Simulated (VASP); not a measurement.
# TeWSe in VASP: notebook

The runs below take TeWSe through single point, with PBE+D3(BJ).

Program: VASP 6.6.1. These are calculated values, not measurements. Logs are shortened: lines on timing, memory, paths and dates and some standing lists are left out, and cuts for length are marked.

## Step 1: The structure

The cell holds a slab with vacuum, 3 atoms: a = 3.396 Å, b = 3.396 Å, c = 32.000 Å, α = 90.00°, β = 90.00°, γ = 120.00°.

The cell was built by a generator and needn't be a form met in nature.

## Step 2: Single point, PBE+D3(BJ)

Input file INCAR:

```
SYSTEM = TeWSe
PREC = Accurate ; ENCUT = 520
EDIFF = 1E-6 ; ISMEAR = 0
SIGMA = 0.02 ; LREAL = .False.
LASPH = .True. ; NELM = 60
ALGO = Normal ; ISIF = 2
LWAVE = .False. ; LCHARG = .False.
LDIPOL = .True. ; IDIPOL = 3
DIPOL = 0.5 0.5 0.500 ; GGA = PE
IVDW = 12 ; NBANDS = 20
```

Input file KPOINTS:

```
Automatic mesh
0
Gamma
  9 9 1
  0 0 0
```

Input file POSCAR:

```
TeWSe
1.0
    3.3961144824      0.0000000000      0.0000000000
   -1.6980572412      2.9411214159      0.0000000000
    0.0000000000      0.0000000000     32.0000000000
W Se Te
1 1 1
Direct
    0.0000000000      0.0000000000      0.5026037309
    0.3333333333      0.6666666667      0.5535833046
    0.3333333333      0.6666666667      0.4438129645
```

Potentials or basis: VASP PAW PBE potentials, release 64 (W_sv, Se, Te).

Launch:

```bash
cat potpaw_PBE.64/W_sv/POTCAR potpaw_PBE.64/Se/POTCAR potpaw_PBE.64/Te/POTCAR > POTCAR
mpirun -np 1 vasp_std > vasp.out
```

OUTCAR:

```text
SYSTEM = TeWSe
   PREC = Accurate
   ENCUT = 520
   EDIFF = 1E-6
   ISMEAR = 0
   LREAL = .False.
   LASPH = .True.
   NELM = 60
   ISIF = 2
   GGA = PE
   IVDW = 12
 IVDW          = 12

 ion  position               nearest neighbor table
   1  0.000  0.000  0.503-   2 2.55   2 2.55   2 2.55   3 2.72   3 2.72   3 2.72
   2  0.333  0.667  0.554-   1 2.55   1 2.55   1 2.55
   3  0.333  0.667  0.444-   1 2.72   1 2.72   1 2.72

  LATTYP: Found a hexagonal cell.
 ALAT       =     3.3961144824
 C/A-ratio  =     9.4225327697

  Lattice vectors:

 A1 = (   3.3961144824,   0.0000000000,   0.0000000000)
 A2 = (  -1.6980572412,   2.9411214159,   0.0000000000)
 A3 = (   0.0000000000,   0.0000000000,  32.0000000000)

Analysis of symmetry for initial positions (statically):
=====================================================================
 Subroutine PRICEL returns:
 Original cell was already a primitive cell.

 Routine SETGRP: Setting up the symmetry group for a
 hexagonal supercell.

 Subroutine GETGRP returns: Found  6 space group operations
 (whereof  6 operations were pure point group operations)
 out of a pool of 24 trial point group operations.

The static configuration has the point symmetry C_3v.

Analysis of symmetry for dynamics (positions and initial velocities):
=====================================================================
 Subroutine PRICEL returns:
 Original cell was already a primitive cell.

 Routine SETGRP: Setting up the symmetry group for a
 hexagonal supercell.

 Subroutine GETGRP returns: Found  6 space group operations
 (whereof  6 operations were pure point group operations)
 out of a pool of 24 trial point group operations.

The dynamic configuration has the point symmetry C_3v.

 Subroutine INISYM returns: Found  6 space group operations
 (whereof  6 operations are pure point group operations),
 and found     1 'primitive' translations

----------------------------------------------------------------------------------------

                                     Primitive cell

  volume of cell :     319.6283

  direct lattice vectors                    reciprocal lattice vectors
     3.396114482  0.000000000  0.000000000     0.294454149  0.170003182  0.000000000
    -1.698057241  2.941121416  0.000000000     0.000000000  0.340006364  0.000000000
     0.000000000  0.000000000 32.000000000     0.000000000  0.000000000  0.031250000

  length of vectors
     3.396114482  3.396114482 32.000000000     0.340006364  0.340006364  0.031250000

  position of ions in fractional coordinates (direct lattice)
     0.000000000  0.000000000  0.502603731
     0.333333333  0.666666667  0.553583305
     0.333333333  0.666666667  0.443812964

  ion indices of the primitive-cell ions
   primitive index   ion index
                 1           1
                 2           2
                 3           3

----------------------------------------------------------------------------------------

 KPOINTS: Automatic mesh

Automatic generation of k-mesh.
 Grid dimensions read from file:
 generate k-points for:    9    9    1

 Generating k-lattice:

  Cartesian coordinates                     Fractional coordinates (reciprocal lattice)
     0.032717128  0.018889242  0.000000000     0.111111111  0.000000000  0.000000000
     0.000000000  0.037778485  0.000000000     0.000000000  0.111111111  0.000000000
     0.000000000  0.000000000  0.031250000     0.000000000  0.000000000  1.000000000

  Length of vectors
     0.037778485  0.037778485  0.031250000

  Shift w.r.t. Gamma in fractional coordinates (k-lattice)
     0.000000000  0.000000000  0.000000000

 Subroutine IBZKPT returns following result:
 ===========================================

 Found     12 irreducible k-points:

 Following reciprocal coordinates:
            Coordinates               Weight
  0.000000  0.000000  0.000000      1.000000
  0.111111  0.000000  0.000000      6.000000
  0.222222  0.000000  0.000000      6.000000
  0.333333  0.000000  0.000000      6.000000
  0.444444  0.000000  0.000000      6.000000
  0.111111  0.111111  0.000000      6.000000
  0.222222  0.111111  0.000000     12.000000
  0.333333  0.111111  0.000000     12.000000
  0.444444  0.111111  0.000000      6.000000
  0.222222  0.222222  0.000000      6.000000
  0.333333  0.222222  0.000000     12.000000
  0.333333  0.333333  0.000000      2.000000
   k-points           NKPTS =     12   k-points in BZ     NKDIM =     12   number of bands    NBANDS=     20
   number of dos      NEDOS =    301   number of ions     NIONS =      3
   total plane-waves  NPLWV = 188160
   dimension x,y,z NGX =    28 NGY =   28 NGZ =  240
   dimension x,y,z NGXF=    56 NGYF=   56 NGZF=  480
   ions per type =               1   1   1
   NGX,Y,Z   is equivalent  to a cutoff of  13.71, 13.71, 12.47 a.u.
   NGXF,Y,Z  is equivalent  to a cutoff of  27.41, 27.41, 24.94 a.u.
 SYSTEM =  TeWSe
   PREC   = accura    normal or accurate (medium, high low for compatibility)
   ISTART =      0    job   : 0-new  1-cont  2-samecut
   ICHARG =      2    charge: 1-file 2-atom 10-const
   ISPIN  =      1    spin polarized calculation?
   LNONCOLLINEAR =      F non collinear calculations
   LSORBIT =      F    spin-orbit coupling
   LASPH  =      T    aspherical Exc in radial PAW
   ENCUT  =  520.0 eV  38.22 Ry    6.18 a.u.   6.31  6.31 59.50*2*pi/ulx,y,z
   NELM   =     60;   NELMIN=  2; NELMDL= -5     # of ELM steps
   EDIFF  = 0.1E-05   stopping-criterion for ELM
   LREAL  =      F    real-space projection
   EDIFFG = 0.1E-04   stopping-criterion for IOM
   NSW    =      0    number of steps for IOM
   IBRION =     -1    ionic relax: 0-MD 1-quasi-New 2-CG
   NFREE  =      0    steps in history (QN), initial steepest desc. (CG)
   ISIF   =      2    stress and relaxation
   ISYM   =      2    0-nonsym 1-usesym 2-fastsym
   POTIM  = 0.5000    time-step for ionic-motion
   TEBEG  =    0.0;   TEEND  =   0.0 temperature during run
   PSTRESS=    0.0 pullay stress
   NELECT =      26.0000    total number of electrons
   NUPDOWN=      -1.0000    fix difference up-down
   EMIN   =  10.00;   EMAX   =-10.00  energy-range for DOS
   EFERMI =   0.00;   METHOD = LEGACY
   ISMEAR =     0;   SIGMA  =   0.02  broadening in eV -4-tet -1-fermi 0-gaus
   EFERMI_NEDOS =   21; number of points for ismear=-14 and -15
   IALGO  =     38    algorithm
   IMIX   =      4    mixing-type and parameters
     AMIX     =   0.40;   BMIX     =  1.00
     AMIX_MAG =   1.60;   BMIX_MAG =  1.00
  volume/ion in A,a.u.               =     106.54       718.99
  Fermi-wavevector in a.u.,A,eV,Ry     =   0.709334  1.340447  6.845838  0.503155
  Thomas-Fermi vector in A             =   1.795888
   LORBIT       =      0    0 simple, 1 ext, 2 COOP (PROOUT), +10 PAW based schemes
   GGA     = PE    functional components
   LHFCALC =     F    Hartree Fock is set to
   AEXX    =    0.0000 exact exchange contribution
   IVDW    =    12    specifies the selected vdW correction
   LEPSILON=     F    determine dielectric tensor
   LRPA    =     F    only Hartree local field effects (RPA)
 non-spin polarized calculation
 Gauss-broadening in eV      SIGMA  =   0.02
  energy-cutoff  :      520.00
  volume of cell :      319.63
 maximum number of plane-waves:      8651
 NGX is ok and might be reduce to    28
   NGX = 13   NGY = 13   NGZ =119

 number of electron      26.0000000 magnetization

 dipolmoment           0.000000      0.000000      0.038243 electrons x Angstroem

 Free energy of the ion-electron system (eV)
  ---------------------------------------------------
  ext. energy  EPLUGINS =         0.00000000
  ---------------------------------------------------
  free energy    TOTEN  =       -20.42765850 eV

  energy without entropy =      -20.42765850  energy(sigma->0) =      -20.42765850

 E-fermi :  -2.1315     XC(G=0):  -2.6209

 val. band max:       -2.3802461768   @ k =   0.3333   0.3333   0.0000
 cond. band min:      -0.9006214777   @ k =   0.3333   0.3333   0.0000
 fundamental gap:      1.4796246991
 Fermi energy:        -2.1314955745

 k-point     1 :       0.0000    0.0000    0.0000
  band No.  band energies     occupation
      1     -76.2962      2.00000
      2     -40.5382      2.00000
      3     -40.4340      2.00000
      4     -40.4340      2.00000
      5     -16.4741      2.00000
      6     -15.0100      2.00000
[... 12 lines left out ...]
     19       2.2503      0.00000
     20       2.4042      0.00000

 k-point     2 :       0.1111    0.0000    0.0000
  band No.  band energies     occupation
      1     -76.2955      2.00000
      2     -40.5345      2.00000
      3     -40.4532      2.00000
      4     -40.4385      2.00000
      5     -16.3142      2.00000
      6     -14.8751      2.00000
[... 12 lines left out ...]
     19       2.5429      0.00000
     20       2.6628      0.00000

 k-point     3 :       0.2222    0.0000    0.0000
  band No.  band energies     occupation
      1     -76.2936      2.00000
      2     -40.5251      2.00000
      3     -40.5014      2.00000
      4     -40.4500      2.00000
      5     -15.8889      2.00000
      6     -14.4737      2.00000
[... 12 lines left out ...]
     19       3.1706      0.00000
     20       3.2911      0.00000

 k-point     4 :       0.3333    0.0000    0.0000
  band No.  band energies     occupation
      1     -76.2914      2.00000
      2     -40.5558      2.00000
      3     -40.5144      2.00000
      4     -40.4631      2.00000
      5     -15.3679      2.00000
      6     -13.8428      2.00000
[... 153 lines left out ...]
 k-point    11 :       0.3333    0.2222    0.0000
  band No.  band energies     occupation
      1     -76.2894      2.00000
      2     -40.5718      2.00000
      3     -40.5104      2.00000
      4     -40.5044      2.00000
      5     -14.8548      2.00000
      6     -12.9465      2.00000
[... 12 lines left out ...]
     19       4.3553      0.00000
     20       5.0480      0.00000

 k-point    12 :       0.3333    0.3333    0.0000
  band No.  band energies     occupation
      1     -76.2890      2.00000
      2     -40.5555      2.00000
      3     -40.5385      2.00000
      4     -40.5025      2.00000
      5     -14.7586      2.00000
      6     -12.7368      2.00000
[... 12 lines left out ...]
     19       3.4584      0.00000
     20       5.7217      0.00000

------------------------ aborting loop because EDIFF is reached ----------------------------------------

 vacuum level on the upper side and lower side of the slab       (xc-potential included)         0.333        -0.348

 Edisp (eV)   -1.09062

 E8    (eV) :    -0.5326

  FORCE on cell =-STRESS in cart. coord.  units (eV):
  Direction    XX          YY          ZZ          XY          YZ          ZX
  --------------------------------------------------------------------------------------
  -------------------------------------------------------------------------------------
  Total       0.04768     0.04768     0.09221    -0.00000     0.00000     0.00000
  in kB       0.23898     0.23898     0.46221    -0.00000     0.00000     0.00000
  external pressure =        0.31 kB  Pullay stress =        0.00 kB

 VOLUME and BASIS-vectors are now :
 -----------------------------------------------------------------------------
  energy-cutoff  :      520.00
  volume of cell :      319.63
      direct lattice vectors                 reciprocal lattice vectors
     3.396114482  0.000000000  0.000000000     0.294454149  0.170003182  0.000000000
    -1.698057241  2.941121416  0.000000000     0.000000000  0.340006364  0.000000000
     0.000000000  0.000000000 32.000000000     0.000000000  0.000000000  0.031250000

 POSITION                                       TOTAL-FORCE (eV/Angst)
 -----------------------------------------------------------------------------------
      0.00000      0.00000     16.08332        -0.000000      0.000000     -0.023409
     -0.00000      1.96075     17.71467        -0.000000      0.000000      0.042401
     -0.00000      1.96075     14.20201         0.000000     -0.000000     -0.018992
 -----------------------------------------------------------------------------------
    total drift:                                0.000000     -0.000000      0.000234

  FREE ENERGIE OF THE ION-ELECTRON SYSTEM (eV)
  ---------------------------------------------------
  free  energy   TOTEN  =       -21.5182744512 eV

  energy  without entropy=      -21.5182744512  energy(sigma->0) =      -21.51827445

 vacuum level on the upper side and lower side of the slab         2.866         2.174
```

Wall time 2.5 min (1 thread of Intel Xeon Platinum 8488C (Sapphire Rapids), shared host); peak memory 0.51 GiB.

Results:

* Free energy: -21.5183 eV
* Largest force: 0.042 eV/Å
* Band gap on the k mesh: 1.48 eV, direct
* Dispersion energy per atom: -0.364 eV

Forces on the atoms (eV/Å):
```
W    0.000  0.000 -0.023
Se   0.000  0.000  0.042
Te   0.000  0.000 -0.019
```

Levels at points of the mesh, in eV from the valence-band top:
```
           k point  band 11  band 12  band 13  band 14  band 15  band 16
(0.00, 0.00, 0.00)    -0.78    -0.78    -0.28     2.93     2.93     3.75
```

Caveat: spin-orbit coupling is left out, which moves the levels of the heavy elements.

## Step 3: Single point, PBE+D3(BJ)

Input file INCAR:

```
PREC = Accurate
ENCUT = 520
EDIFF = 1E-7
ISMEAR = 0
SIGMA = 0.02
LREAL = False
LASPH = True
NELM = 100
ALGO = Normal
ISIF = 2
LWAVE = False
LCHARG = True
LDIPOL = True
IDIPOL = 3
DIPOL = 0.5 0.5 0.500
GGA = PE
IVDW = 12
LELF = True
LVHAR = True
LVACPOTAV = True
NBANDS = 20
```

Input file KPOINTS:

```
Automatic mesh
0
Gamma
  9 9 1
```

POSCAR is that of step 2.

Potentials or basis: VASP PAW PBE potentials, release 64 (W_sv, Se, Te).

Launch:

```bash
cat potpaw_PBE.64/W_sv/POTCAR potpaw_PBE.64/Se/POTCAR potpaw_PBE.64/Te/POTCAR > POTCAR
mpirun -np 1 vasp_std > vasp.out
```

Wall time 3.1 min (1 thread of Intel Xeon Platinum 8488C (Sapphire Rapids), shared host); peak memory 0.49 GiB.

The run converged. Its results:

| Item | Value |
| --- | --- |
| Free energy | -21.5183 eV |
| Largest force | 0.042 eV/Å |
| Band gap on the k mesh | 1.48 eV, direct |
| Dispersion energy per atom | -0.364 eV |
| Ionisation potential of the upper face | 5.25 eV |

Forces in eV/Å, atoms in the order of the input:
```
W    0.000  0.000 -0.023
Se   0.000  0.000  0.042
Te   0.000  0.000 -0.019
```

Levels at points of the mesh, in eV from the valence-band top:
| k point | band 9 | band 10 | band 11 | band 12 | band 13 | band 14 | band 15 | band 16 | band 17 | band 18 |
| --- | --- | --- | --- | --- | --- | --- | --- | --- | --- | --- |
| (0.00, 0.00, 0.00) | -2.14 | -2.14 | -0.78 | -0.78 | -0.28 | 2.93 | 2.93 | 3.75 | 3.75 | 3.84 |

Caveat: spin-orbit coupling is left out, which moves the levels of the heavy elements.
